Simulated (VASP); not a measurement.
Computed with PBE GGA, VASP's PBE PAW potentials (set 64) (plane waves; VASP).

VASP ran on this input.

File KPOINTS:
```
Automatic mesh
0
Gamma
5 5 5
0 0 0
```

### POSCAR
```
SrCl2
1
    0.0000000000     3.4474220000     3.5011510000
    3.4734590000     0.0000000000     3.5011510000
    3.4734590000     3.4474220000     0.0000000000
Sr Cl
1 2
Direct
  0.0000000000   0.0000000000   0.0000000000
  0.2500000000   0.2500000000   0.2500000000
  0.7416400000   0.7583600000   0.7583600000
```

INCAR:
```
ISIF=2   ! forces and stress, cell fixed
EDIFF=1E-6   ! SCF stop (eV)
LMAXMIX=4   ! l cut-off of mixed one-centre charges
LWAVE=F
LREAL=F   ! projection in real space or not
GGA=PE   ! PBE
SYSTEM=SrCl2
PREC=Accurate
LCHARG=F
ALGO=Normal
NELM=100   ! most electronic steps
ENCUT=400   ! plane-wave cut-off (eV)
LASPH=T   ! aspherical one-centre terms
ISMEAR=0
SIGMA=0.05   ! width (eV)
```

POTCAR, in this order: Sr_sv Cl (PBE.64 set). Program: vasp_std.

Task: What will the output report for the number of irreducible k-points (NKPTS), number of bands (NBANDS), largest plane-wave count, number of space-group operations, FFT grid (NGX, NGY, NGZ)?

Result: 
| Item | Result |
|---|---|
| number of irreducible k-points (NKPTS) | 39 |
| number of bands (NBANDS) | 16 |
| largest plane-wave count | 1536 |
| number of space-group operations | 2 |
| FFT grid (NGX, NGY, NGZ) | 32 × 32 × 32 |

The compound is SrCl2 in a distorted fluorite structure. The cubic cell is strained to a face-centred orthorhombic one and one Cl is displaced from its ideal site, which leaves only 2 operations. Nothing was relaxed.
